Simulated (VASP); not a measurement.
VASP runs on ReNCl4 (space group I4) share one base input (PBEsol GGA, plane waves, VASP's PBE PAW potentials (set 64)) and change the settings named in each case.

File POSCAR:
```
ReNCl4
6.498710
 -0.6715235793   0.6715235793   0.3132284715
  0.6715235793  -0.6715235793   0.3132284715
  0.6715235793   0.6715235793  -0.3132284715
Re N Cl
1 1 4
Cartesian
  0.0000000000  -0.0000000000   0.0090335091
 -0.0000000000   0.0000000000   0.2669834200
  0.5805455648  -0.3358155115   0.2685119749
  0.3358155115   0.5805455648   0.2685119749
  0.7625015938   0.3358155115   0.2685119749
 -0.3358155115   0.7625015938   0.2685119749
```

**INCAR**
```
ENCUT=400   ! plane-wave cut-off (eV)
LASPH=.TRUE.   ! aspherical one-centre terms
LWAVE=.FALSE.
PREC=Accurate
ISIF=2   ! forces and stress, cell fixed
LCHARG=.FALSE.
SIGMA=0.01   ! width (eV)
GGA=PS   ! PBEsol
LMAXMIX=6   ! l cut-off of mixed one-centre charges
NELM=100   ! most electronic steps
SYSTEM=ReNCl4
EDIFF=1E-6   ! SCF stop (eV)
ISMEAR=0
ALGO=Normal
LREAL=.FALSE.
```

KPOINTS:
```
Regular mesh
0
Gamma
5 5 5
0 0 0
```

POTCAR, in this order: Re N Cl (PBE.64 set). Program: vasp_std.

```
change                                                                                                                                                              E(σ→0) (eV/atom)  pressure (GPa)  largest force (eV/Å)
------------------------------------------------------------------------------------------------------------------------------------------------------------------  ----------------  --------------  --------------------
base run                                                                                                                                                                     -5.3734           -0.69                 0.744
GGA removed, POTCAR Re N Cl (LDA.64 set)                                                                                                                                     -5.6494               ?                     ?
GGA_COMPAT = .FALSE., LNONCOLLINEAR = .TRUE., LSORBIT = .TRUE., MAGMOM = 0.0 0.0 0.0 0.0 0.0 0.0 0.0 0.0 0.0 0.0 0.0 0.0 0.0 0.0 0.0 0.0 0.0 0.0, program vasp_ncl           -5.4155           -0.69                 0.787
KPOINTS 2×2×2 Γ-centred mesh                                                                                                                                                 -5.3332           -0.57                 0.343
```

Q: What belongs in the gaps?

A: 
- GGA removed, POTCAR Re N Cl (LDA.64 set), pressure (GPa): -2.62
- GGA removed, POTCAR Re N Cl (LDA.64 set), largest force (eV/Å): 0.510

Energies of different potentials or functionals have different zeros.  Unless said otherwise, spin-orbit coupling is left out, though it shifts the bands of the heavy elements here. At 400 eV the pressure can carry a Pulay error.

Left out are runs that ran out of time, are held back, or changed the cell or the kind of run, fixed moments of cells without a moment, rows past the twelfth, gaps on odd meshes, pressures of charged cells and columns that move by less than the noise.

The structure comes from a computed database's ReNCl4 entry (I4); how it stands against other phases isn't given here. The cell was not relaxed at this level, forces remain on its atoms, its lattice was scaled by up to 2.5 %.
